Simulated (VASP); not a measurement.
A run of VASP 6.6.1:

INCAR

```
SYSTEM = Al9HC
PREC = Accurate
ENCUT = 520
EDIFF = 1E-7
ISMEAR = -1
SIGMA = 0.15
LREAL = Auto
LASPH = .True.
NELM = 80
ALGO = Fast
ISIF = 2
LWAVE = .False.
LCHARG = .False.
GGA = PE
NBANDS = 49
```

KPOINTS

```
Automatic mesh
0
Gamma
  3 2 1
  0 0 0
```

The input POSCAR:

```
Al9HC
1.0
    5.7275650000      0.0000000000      0.0000000000
    4.2956740000      7.4403250000      0.0000000000
    0.0000000000      0.0000000000     19.6765370000
Al C H
18 2 2
Direct
    0.1666684695      0.1111107378      0.0508219510
    0.6666715249      0.1111107378      0.0508219510
    0.1666708227      0.4444429511      0.0508219510
    0.6666738781      0.4444429511      0.0508219510
    0.1666731759      0.7777751644      0.0508219510
    0.6666762313      0.7777751644      0.0508219510
   -0.1666936560      0.2222349158      0.1695877684
    0.3331830350      0.2224499602      0.1700146728
   -0.1670316647      0.5553924056      0.1698520426
    0.3339316592      0.5553924056      0.1698876179
   -0.1659335161      0.8889396633      0.1698113850
    0.3325633504      0.8888993424      0.1698113850
    0.0002633389     -0.0001881638      0.2896088880
    0.5001596604     -0.0002553652      0.2894259290
   -0.0008627091      0.3336010188      0.2894106824
    0.5003295645      0.3336682201      0.2893039563
    0.0000610391      0.6667988294      0.2894818331
    0.4999715894      0.6665031433      0.2894615043
    0.7889064119      0.1786884309      0.4568131069
    1.0095163220      0.1702479394      0.4567470384
    0.6371601505      0.1853548064      0.4916566365
    1.1618054671      0.1630439531      0.4915092529
```

Potentials or basis: VASP PAW PBE potentials, release 64 (Al, C, H).

Command:

```sh
$ cat potpaw_PBE.64/Al/POTCAR potpaw_PBE.64/C/POTCAR potpaw_PBE.64/H/POTCAR > POTCAR
$ mpirun -np 1 vasp_std > vasp.out
```

Hardware: 1 thread of Intel(R) Xeon(R) 6975P-C (Granite Rapids), on a shared host.

Problem. How long does it take, and how much memory?

Solution. Run time: 3.7 min on 1 thread of Intel(R) Xeon(R) 6975P-C (Granite Rapids), on a shared host, peak memory 0.9 GiB. Counts: scf iterations 23, k points 4.
